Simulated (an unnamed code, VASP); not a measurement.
**Cross-check of AlP between VASP and the unnamed code**

One calculation is typed for both programs; each brings its own data sets. How far apart do they land? The cell is generated by rule, not measured, and may not be a known phase. Of the first pair: The cell is taken from a series of runs on this material, whose earlier steps may have relaxed, scaled, displaced or heated it; both programs get it as it stands.

Main program and level: unnamed code; plane waves, with VASP 6.6.1 beside it; PBE.

## 1. Set-up

Symmetry: P4/nmm, No. 129, tetragonal system. The conventional cell has a = 3.960 Å, b = 3.960 Å, c = 6.284 Å, α = 90.00°, β = 90.00°, γ = 90.00°. Al has 4 P at 2.43 Å nearest. P has 4 Al at 2.43 Å nearest. Farther neighbours are not listed.

## 2. The unnamed code: relaxation of cell and atoms, PBE, pair 1

The unnamed code runs on its default PAW (the set named soft_2) files.

The relaxed volume is the usual yardstick between codes: in a stiff, nearly cubic crystal its relative difference is about their pressure difference at one cell divided by the bulk modulus.

The input, input.yaml:

```yaml
crystal:
  lattice:
    - [3.9602066909, 0.0, 0.0]
    - [0.0, 3.9602066909, 0.0]
    - [0.0, 0.0, 6.2842266533]
  atoms:
    - { symbol: Al, position: [0.5, 0.5, 0.0] }
    - { symbol: Al, position: [0.0, 0.0, 0.0] }
    - { symbol: P, position: [0.0, 0.5, 0.2231219475] }
    - { symbol: P, position: [0.5, 0.0, 0.7768780525] }
kpoints:
  mp_grid: { grid: [6, 6, 4] }
hamiltonian:
  xc: pbe
scf:
  occupations: { method: fixed }
output:
  forces: true
  stress: true
  eigenvalues: true
relax:
  adjacent_minimum: "off"
  f_tol: 0.001
  max_steps: 60
  cell: { stress_tol: 0.01 }
```

The run is started by

```
dft run input.yaml --threads 4 --pin off --max-ram 7168MiB --backend cpu --events-out ev --progress --plain --runs-dir out
```

Numbers of over 12 decimals in the logs are rounded to 6 here.

The log of the run:

```text
Engine: dft, aarch64-unknown-linux-gnu
Pseudopotentials: kind: paw
Pseudopotential: Al, paw, valence charge 3, recommended cutoff 420 eV (normal), Al.paw
Pseudopotential: P, paw, valence charge 5, recommended cutoff 420 eV (normal), P.paw
Functional definition: PBE
  parameter kappa = 0.804
  parameter beta = 0.066725
  exchange = pbe_x(kappa = kappa, mu = beta*pi^2/3)
  correlation = pbe_c(beta = beta)
Crystal: 4 atoms, lattice volume = 98.557 Å³
Basis set: ecut = 420 eV, 1941 PW (Γ), exchange–correlation on 54×54×90 points (8 copies of the dense FFT grid, shifted against one another)
Bands: 12, of which v1, the nominal top of the filled ones, is band 8 counted from 1 (7 counted from 0)
Symmetry: 16 space group operations
Space group: P4/nmm (ITA 129), of the structure as read, at distance tolerance 4.6e-5 Å
k-points: 30 of 144
Non-local potential: Al, projectors of the file, l = 0: 2, l = 1: 2, l = 2: 1
Non-local potential: P, projectors of the file, l = 0: 2, l = 1: 2, l = 2: 2
PAW form: soft (Blöchl's): semilocal exchange-correlation on the pseudo side does not see the compensation charge
PAW one-centre angular grid: Al, 110 points (default); XC on 64 Gauss nodes
PAW one-centre angular grid: P, 110 points (default); XC on 64 Gauss nodes
Initial density: superposition of atomic densities (neutral atoms: chi_scale 0, normalization atom), corrected by the library's trained network
Initial wavefunctions: pseudopotential atomic-orbital guess
Functional: x = pbe(κ = 0.804, μ = 0.219515), c = pbe(β = 0.066725)
SCF iter   1: F=—  HF=-2587.648372 eV  |F-HF|=—  |Δ(HF+E_count)|=         —  Δρ=1.83e-3  dr2=7.97e-3  ethr=1.77e-3  ⟨swp⟩=5.5  Hψ=2291  notcnv=0  defer=57
preconditioner: auto → none  [insulator: Δε(μ)=0.987 eV  Ē_g=8.173 eV  n_scr=16 (ndim 8)  ℏωp=15.0 eV  f_vac=0.017  ε∞_Penn≈4.4]
SCF iter   2: F=—  HF=-2587.649291 eV  |F-HF|=—  |Δ(HF+E_count)|=   9.20e-4  Δρ=1.39e-3  dr2=5.90e-3  ethr=4.98e-5  ⟨swp⟩=3.0  Hψ=851  notcnv=0  defer=60
SCF iter   3: F=—  HF=-2587.647930 eV  |F-HF|=—  |Δ(HF+E_count)|=   1.36e-3  Δρ=6.08e-4  dr2=2.77e-4  ethr=3.69e-5  ⟨swp⟩=2.1  Hψ=569  notcnv=0  defer=60
SCF iter   4: F=—  HF=-2587.648043 eV  |F-HF|=—  |Δ(HF+E_count)|=   1.13e-4  Δρ=1.55e-4  dr2=8.40e-5  ethr=1.73e-6  ⟨swp⟩=2.1  Hψ=659  notcnv=0  defer=60
SCF iter   5: F=—  HF=-2587.648042 eV  |F-HF|=—  |Δ(HF+E_count)|=   9.40e-7  Δρ=4.79e-5  dr2=5.43e-6  ethr=5.25e-7  ⟨swp⟩=2.4  Hψ=508  notcnv=0  defer=53
SCF iter   6: F=—  HF=-2587.648042 eV  |F-HF|=—  |Δ(HF+E_count)|=   6.00e-7  Δρ=1.55e-5  dr2=1.05e-6  ethr=3.39e-8  ⟨swp⟩=2.0  Hψ=517  notcnv=0  defer=54
SCF iter   7: F=—  HF=-2587.648042 eV  |F-HF|=—  |Δ(HF+E_count)|=   2.19e-7  Δρ=5.30e-6  dr2=1.23e-7  ethr=6.57e-9  ⟨swp⟩=2.2  Hψ=522  notcnv=0  defer=55
SCF iter   8: F=-2587.648042 eV  HF=-2587.648042 eV  |F-HF|=2.53e-9  |Δ(HF+E_count)|=   3.04e-8  Δρ=8.79e-7  dr2=3.00e-9  ethr=6.25e-10  ⟨swp⟩=9.8  Hψ=2515  notcnv=0
SCF 1 converged in 8 iterations: F = -2587.648042 eV  dr2 = 3.00e-9
  greatest PAW one-centre occupation: 0.805 electrons in one spin orbital (limit 2), on the P atom at site 3 (counted from 0), in its partial waves of l = 0
relax step   1: F+E_penalty+E_count = -2587.64804203 eV  Δ(F+E_penalty+E_count) = +0.000e0 eV  max|allowed force component| = 1.064e-2 eV/Å  Δτ_max = 0.0000 Å  P = +0.001 GPa  Ω = 98.557 Å³  (8 SCF iters, dr2 threshold 1.00e-7 eV, accepted)
[...]
relax step   2: F+E_penalty+E_count = -2587.64804830 eV  Δ(F+E_penalty+E_count) = -6.271e-6 eV  max|allowed force component| = 1.045e-3 eV/Å  Δτ_max = 0.0021 Å  P = -0.009 GPa  Ω = 98.670 Å³  energy of the carried Pulay correction = -1.873e-5 eV  (5 SCF iters, dr2 threshold 7.07e-9 eV, accepted)
[...]
relax step   3: F+E_penalty+E_count = -2587.64804992 eV  Δ(F+E_penalty+E_count) = -1.626e-6 eV  max|allowed force component| = 2.050e-4 eV/Å  Δτ_max = 0.0001 Å  P = -0.000 GPa  Ω = 98.664 Å³  energy of the carried Pulay correction = -1.786e-5 eV  (4 SCF iters, dr2 threshold 4.04e-10 eV, accepted)
[...]
relax step   4: F+E_penalty+E_count = -2587.64806882 eV  Δ(F+E_penalty+E_count) = -1.890e-5 eV  max|allowed force component| = 2.066e-4 eV/Å  Δτ_max = 0.0000 Å  P = +0.000 GPa  Ω = 98.664 Å³  stress off target by 1.89e-3 GPa  SCF on the basis re-selected at this cell (its energy is not comparable with the rows above)  (6 SCF iters)
basis re-selected at this cell: Δ(F+E_penalty+E_count) = -1.890e-5 eV, ΔP = +0.000 GPa vs the last step (what re-selecting the basis moved, of the pressure what is left beyond the Pulay correction that the steps carried, after the strain that the cell walked since its last selection, with what the two solves' SCF thresholds leave and, on support functions, any second-order correction that the steps lacked; it is no m [...]
SCF converged after 6 iterations
Free energy (F): -2587.648069 eV
Harris-Foulkes:  -2587.648069 eV  (|F-HF|=1.36e-12)
Internal energy: -2587.648069 eV  (E = F + TS)
E sigma→0 (E₀):  -2587.648069 eV
Fermi energy:    3.085252 eV
--- Per-component energies (eV) ---
  E_band       = -20.840683
  E_kinetic    = 186.137907
  E_local      = -301.878121  (includes V_loc(G=0)·N_el)
  E_nonlocal   = 88.324093
  E_hartree    = 103.847272
  E_xc         = -201.944225
  E_vxc        = -178.617014  (∫ρ·V_xc dr)
  E_paw        = -2073.550558  (= ΣΔE_a)
  E_vpaw       = -22.502092  (= ΣTr[D̂ρ^β])
  E_aug_tail   = 0.000002  (compensation charges beyond the density's cutoff)
  E_ewald      = -388.584438
  E_smearing   = -0.000000  (= −TS)
  E_closure    = 0.000000  (closes the sum)
  Σ components = -2587.648069   (vs F -2587.648069, Δ=0.00e0)
--- Forces (eV/Å), atoms counted from 1 ---
  atom   1  Al    -0.00000000     0.00000000    -0.00000000
  atom   2  Al     0.00000000     0.00000000     0.00000000
  atom   3  P      0.00000000     0.00000000    -0.00020655
  atom   4  P     -0.00000000     0.00000000     0.00020655
  max |Σ_I F_I| component: 2.71e-20 eV/Å
--- Stress (GPa, compression-positive) ---
       -0.000910       0.000000      -0.000000
        0.000000      -0.000910       0.000000
       -0.000000       0.000000       0.001890
  P = ⅓ Tr σ = 0.0000 GPa (0.000 kbar)
--- Band table (eV; the first three rows and the last of 30) ---
  k-point 0: bands = [... 4 lower, 0.3490, 2.5845, 2.8941, 2.8941, 4.0227, 5.2008, 6.4533, 7.2294]
  k-point 1: bands = [... 4 lower, 0.3669, 2.2023, 2.8368, 2.8368, 4.0486, 5.1128, 7.0237, 7.1287]
  k-point 2: bands = [... 4 lower, 0.3853, 1.7329, 2.7802, 2.7802, 4.0756, 5.1434, 7.0311, 7.4247]
  k-point 29: bands = [... 4 lower, 0.6472, 0.6472, 0.8897, 0.8897, 6.3667, 6.3667, 7.8688, 7.8688]
--- Relaxed structure (3 steps of the walk, 3 accepted, 1 SCFs on fresh bases) ---
  F+E_penalty+E_count = -2587.64806882 eV   max|allowed force component| = 2.066e-4 eV/Å   (the final SCF, on the basis selected at the relaxed cell)
  cell:  # Å, volume = 98.6645 Å³
    - [3.961894, 0, 0.0]
    - [0, 3.961894, 0.0]
    - [0.0, 0.0, 6.285722]
  atoms:
    - { symbol: Al, position: [0.5, 0.5, 0] }
    - { symbol: Al, position: [0, 0, 0] }
    - { symbol: P, position: [0, 0.5, 0.222779] }
    - { symbol: P, position: [0.5, 0, 0.777221] }
```

Run time: 3.2 s. Hardware: 4 threads of Arm Neoverse V2, shared host; peak memory 0.37 GiB.

Reading the cycles: dr2 is the Hartree energy of the density residual (eV), the measure of convergence; HF is the Harris–Foulkes estimate of the energy, which meets the free energy F at convergence.

## 3. VASP: relaxation of cell and atoms, PBE, pair 1

The same cell, functional and mesh now go to VASP, with its own data sets.

Lines of VASP's logs that name or quote its potential files are left out.

The input, INCAR:

```
SYSTEM = AlP
PREC = Accurate
ENCUT = 500
EDIFF = 1E-07
NELM = 120
ISMEAR = 0
SIGMA = 0.01
LREAL = .FALSE.
ALGO = Normal
GGA = PE
NBANDS = 14
LORBIT = 11
LWAVE = .FALSE.
LCHARG = .FALSE.
ISIF = 3
IBRION = 2
NSW = 80
EDIFFG = -0.005
LASPH = .TRUE.
GGA_COMPAT = .FALSE.
NELMIN = 4
EFERMI = MIDGAP
KPAR = 2
```

The input, POSCAR:

```
AlP
1.0
    3.9602070000      0.0000000000      0.0000000000
    0.0000000000      3.9602070000      0.0000000000
    0.0000000000      0.0000000000      6.2842270000
Al P
2 2
Direct
    0.4999998737      0.4999998737      0.0000000000
    0.0000000000      0.0000000000      0.0000000000
    0.0000000000      0.4999998737      0.2231219528
    0.4999998737      0.0000000000      0.7768780472
```

The input, KPOINTS:

```
Automatic mesh
0
Gamma
6 6 4
0 0 0
```

Potentials, in the order of the species: Al and P (PBE family, release 64).

The run is started by

```
mpirun -np 2 vasp_std
```

The log of the run:

```text
[banner, memory and clock lines left out]
running    2 mpi-ranks, on    1 nodes
 distrk:  each k-point on    1 cores,    2 groups
 distr:  one band on    1 cores,    1 groups

 POSCAR found type information on POSCAR AlP
 POSCAR found :  2 types and       4 ions
 LDA part: xc-table for (Slater+PW92), standard interpolation
 POSCAR, INCAR and KPOINTS ok, starting setup
 FFT: planning ... GRIDC
 FFT: planning ... GRID_SOFT
 FFT: planning ... GRID
 WAVECAR not read
 entering main loop
       N       E                     dE             d eps       ncg     rms          rms(c)
DAV:   1     0.411732863188E+02    0.41173E+02   -0.55546E+03   840   0.853E+02
DAV:   2    -0.168523070833E+02   -0.58026E+02   -0.52931E+02  1160   0.139E+02
DAV:   3    -0.202551554183E+02   -0.34028E+01   -0.33791E+01  1116   0.336E+01
DAV:   4    -0.203249293068E+02   -0.69774E-01   -0.69730E-01  1064   0.592E+00
DAV:   5    -0.203275080195E+02   -0.25787E-02   -0.25786E-02  1232   0.110E+00    0.691E+00
DAV:   6    -0.196469365067E+02    0.68057E+00   -0.88930E-01   924   0.466E+00    0.381E+00
DAV:   7    -0.195240947876E+02    0.12284E+00   -0.64047E-01  1020   0.397E+00    0.147E+00
DAV:   8    -0.195293387924E+02   -0.52440E-02   -0.48715E-02  1044   0.132E+00    0.432E-01
DAV:   9    -0.195298910965E+02   -0.55230E-03   -0.17995E-03  1182   0.283E-01    0.203E-01
DAV:  10    -0.195303395890E+02   -0.44849E-03   -0.11205E-03  1002   0.198E-01    0.282E-02
DAV:  11    -0.195303617389E+02   -0.22150E-04   -0.13598E-04  1118   0.754E-02    0.362E-02
DAV:  12    -0.195303692117E+02   -0.74728E-05   -0.99480E-06  1098   0.201E-02    0.157E-02
DAV:  13    -0.195303924871E+02   -0.23275E-04   -0.34612E-05  1020   0.363E-02    0.515E-03
DAV:  14    -0.195303924574E+02    0.29750E-07   -0.29560E-07  1100   0.392E-03
   1 F= -.19530392E+02 E0= -.19530392E+02  d E =-.195304E+02
 curvature:   0.00 expect dE= 0.000E+00 dE for cont linesearch  0.000E+00
 trial: gam= 0.00000 g(F)=  0.332E-04 g(S)=  0.112E-03 ort = 0.000E+00 (trialstep = 0.100E+01)
 search vector abs. value=  0.145E-03
 bond charge predicted
       N       E                     dE             d eps       ncg     rms          rms(c)
DAV:   1    -0.195305053696E+02   -0.11288E-03   -0.26259E-03  1014   0.291E-01    0.536E-02
DAV:   2    -0.195304375059E+02    0.67864E-04   -0.19996E-04   990   0.861E-02    0.335E-02
DAV:   3    -0.195304222581E+02    0.15248E-04   -0.47142E-05  1020   0.326E-02    0.100E-02
DAV:   4    -0.195304211844E+02    0.10737E-05   -0.24731E-06  1052   0.944E-03    0.400E-03
DAV:   5    -0.195304217004E+02   -0.51596E-06   -0.86586E-07  1080   0.489E-03    0.350E-03
DAV:   6    -0.195304219482E+02   -0.24784E-06   -0.46106E-08   648   0.149E-03    0.128E-03
DAV:   7    -0.195304220786E+02   -0.13036E-06   -0.28738E-08   606   0.113E-03    0.231E-04
DAV:   8    -0.195304220416E+02    0.37012E-07   -0.43596E-09   576   0.535E-04
   2 F= -.19530422E+02 E0= -.19530422E+02  d E =-.295842E-04
 trial-energy change:   -0.000030  1 .order   -0.000025   -0.000145    0.000096
 step:   0.6309(harm=  0.6027)  dis= 0.00056  next Energy=   -19.530439 (dE=-0.470E-04)
 bond charge predicted
       N       E                     dE             d eps       ncg     rms          rms(c)
DAV:   1    -0.195304529783E+02   -0.30900E-04   -0.35864E-04   996   0.107E-01    0.195E-02
DAV:   2    -0.195304435131E+02    0.94652E-05   -0.27528E-05   990   0.319E-02    0.123E-02
DAV:   3    -0.195304407717E+02    0.27413E-05   -0.64039E-06  1014   0.120E-02    0.374E-03
DAV:   4    -0.195304399260E+02    0.84575E-06   -0.34235E-07  1020   0.350E-03    0.147E-03
DAV:   5    -0.195304394554E+02    0.47058E-06   -0.10947E-07   618   0.184E-03    0.957E-04
DAV:   6    -0.195304393655E+02    0.89940E-07   -0.15691E-08   558   0.914E-04
   3 F= -.19530439E+02 E0= -.19530439E+02  d E =-.469081E-04
 curvature:  -0.30 expect dE=-0.503E-06 dE for cont linesearch -0.763E-07
 trial: gam= 0.05344 g(F)=  0.223E-07 g(S)=  0.166E-05 ort =-0.608E-05 (trialstep = 0.926E+00)
 search vector abs. value=  0.144E-05
 reached required accuracy - stopping structural energy minimisation
```

Hardware: 2 MPI ranks of Intel Xeon Platinum 8259CL at 2.50GHz (Skylake/Cascade Lake), shared host.

Parts of OUTCAR (step 3):

```text
ion  position               nearest neighbor table
   1  0.500  0.500  0.000-   3 2.43   4 2.43   3 2.43   4 2.43   2 2.80   2 2.80   2 2.80   2 2.80

  LATTYP: Found a simple tetragonal cell.
 ALAT       =     3.9602070000
 C/A-ratio  =     1.5868430615

 Subroutine GETGRP returns: Found 16 space group operations
 (whereof  8 operations were pure point group operations)

The static configuration has the point symmetry D_2d.
 The point group associated with its full space group is D_4h.

 Found     30 irreducible k-points:

   k-points           NKPTS =     30   k-points in BZ     NKDIM =     30   number of bands    NBANDS=     14

   dimension x,y,z NGX =    30 NGY =   30 NGZ =   48
   dimension x,y,z NGXF=    60 NGYF=   60 NGZF=   96

   ENCUT  =  500.0 eV  36.75 Ry    6.06 a.u.   7.22  7.22 11.46*2*pi/ulx,y,z

   NELECT =      16.0000    total number of electrons

 k-points in reciprocal lattice and weights: Automatic mesh
   0.00000000  0.00000000  0.00000000       0.007
   0.16666667  0.00000000  0.00000000       0.028
   0.33333333  0.00000000  0.00000000       0.028
   0.50000000  0.00000000  0.00000000       0.014
   0.16666667  0.16666667  0.00000000       0.028
   0.33333333  0.16666667  0.00000000       0.056
   0.50000000  0.16666667  0.00000000       0.028
   0.33333333  0.33333333  0.00000000       0.028
   0.50000000  0.33333333  0.00000000       0.028
[...]
0.50000000  0.33333333  0.50000000       0.028
   0.50000000  0.50000000  0.50000000       0.007

 average (electrostatic) potential at core
       1 -77.3477       2 -77.3477       3 -84.4928       4 -84.4928

 E-fermi :   3.1871

 k-point     1 :       0.0000    0.0000    0.0000
  band No.  band energies     occupation
    ...
      4      -0.0153      2.00000
      5      -0.0153      2.00000
      6       2.2229      2.00000
      7       2.5361      2.00000
      8       2.5361      2.00000
      9       3.6648      0.00000
     10       4.8142      0.00000
     11       6.1122      0.00000
     12       6.8677      0.00000
     13       8.4466      0.00000
    ...

 k-point     2 :       0.1667    0.0000    0.0000
  band No.  band energies     occupation
    ...
      4      -0.8762      2.00000
      5       0.1666      2.00000
      6       1.6385      2.00000
      7       2.4616      2.00000
      8       2.4629      2.00000
      9       4.3609      0.00000
     10       5.5510      0.00000
     11       6.5304      0.00000
     12       7.7622      0.00000
     13       8.1722      0.00000
    ...

 k-point     3 :       0.3333    0.0000    0.0000
  band No.  band energies     occupation
    ...
      4      -1.2732      2.00000
      5       0.6833      2.00000
      6       1.0023      2.00000
      7       2.1097      2.00000
      8       2.2230      2.00000
      9       4.6970      0.00000
     10       6.4033      0.00000
     11       7.4755      0.00000
     12       8.0430      0.00000
     13       8.1348      0.00000
    ...

  Total        0.0075004      0.0075004     -0.0049788      0.0000000      0.0000000     -0.0000000
  in kB        0.1220842      0.1220842     -0.0810403      0.0000000      0.0000000     -0.0000000
  external PRESSURE =       0.0543760 kB  Pullay stress =       0.0000000 kB

  energy-cutoff  :      500.00
  volume of cell :       98.43
      direct lattice vectors                 reciprocal lattice vectors
     3.958509812  0.000000000 -0.000000000     0.252620316  0.000000000  0.000000000
     0.000000000  3.958509812  0.000000000     0.000000000  0.252620316  0.000000000
     0.000000000  0.000000000  6.281636436     0.000000000  0.000000000  0.159194186

 POSITION                                       TOTAL-FORCE (eV/Angst)
 -----------------------------------------------------------------------------------
      1.97925      1.97925     -0.00000         0.000000      0.000000      0.000000
      0.00000      0.00000     -0.00000        -0.000000      0.000000      0.000000
      0.00000      1.97925      1.40101        -0.000000      0.000000     -0.000481
      1.97925      0.00000      4.88063         0.000000      0.000000      0.000481
 -----------------------------------------------------------------------------------
    total drift:                                0.000109      0.000109      0.000000

  FREE ENERGIE OF THE ION-ELECTRON SYSTEM (eV)
  ---------------------------------------------------
  free  energy   TOTEN  =       -19.5304393655 eV

  energy  without entropy=      -19.5304393655  energy(sigma->0) =      -19.53043937

 reached required accuracy - stopping structural energy minimisation

 total charge
# of ion       s       p       d       tot
------------------------------------------
    1        0.377   0.378   0.000   0.755
    2        0.377   0.378   0.000   0.755
    3        1.063   1.474   0.000   2.538
    4        1.063   1.474   0.000   2.538
--------------------------------------------------
tot          2.881   3.705   0.000   6.585

[... 3 further parts left out ...]
```

CONTCAR:

```
AlP
   1.00000000000000
     3.9585098118778634    0.0000000000000000   -0.0000000000000000
     0.0000000000000000    3.9585098118778634    0.0000000000000000
     0.0000000000000000    0.0000000000000000    6.2816364363354111
  Al              P
     2     2
Direct
     0.4999998736999984    0.4999998736999984    0.0000000000000000
     0.0000000000000000    0.0000000000000000    0.0000000000000000
     0.0000000000000000    0.4999998736999984    0.2230321605482515
     0.4999998736999984    0.0000000000000000    0.7769678394517484
```

The run keeps the 16 symmetry operations of its start, so it cannot find a distortion of lower symmetry.

## 4. Side by side

Known differences besides the potentials themselves: fixed occupations in the unnamed code, narrow Gaussian smearing in VASP; the cutoff is 420 eV in the unnamed code and 500 eV in VASP; the unnamed code adds a Pulay correction to the stress that steers its cell, VASP none. Total energies have different zeros and are not compared.

The two programs side by side:

```tsv
quantity	unnamed code	VASP	difference
volume (Å³)	98.66	98.43	+0.24 %
edge a after relaxation, in the typed setting (Å)	3.962	3.958	+0.09 %
edge c after relaxation, in the typed setting (Å)	6.286	6.282	+0.07 %
```

[end of part 1 of 2]

[Lines on the potential files, build, host, timing and source positions are cut from VASP's logs without a mark.]

[Logs are printed without paths, hosts, clocks, repeated set-up lines and the standing remarks that a program may print on its own settings, such as how far it seeks lower states.]

[Hosts, paths, dates, database ids (printed as entryN), source tags and the programs' standing remarks are cut or masked in the printed files.]

[VASP runs that did not converge can be left out without a line of their own.]
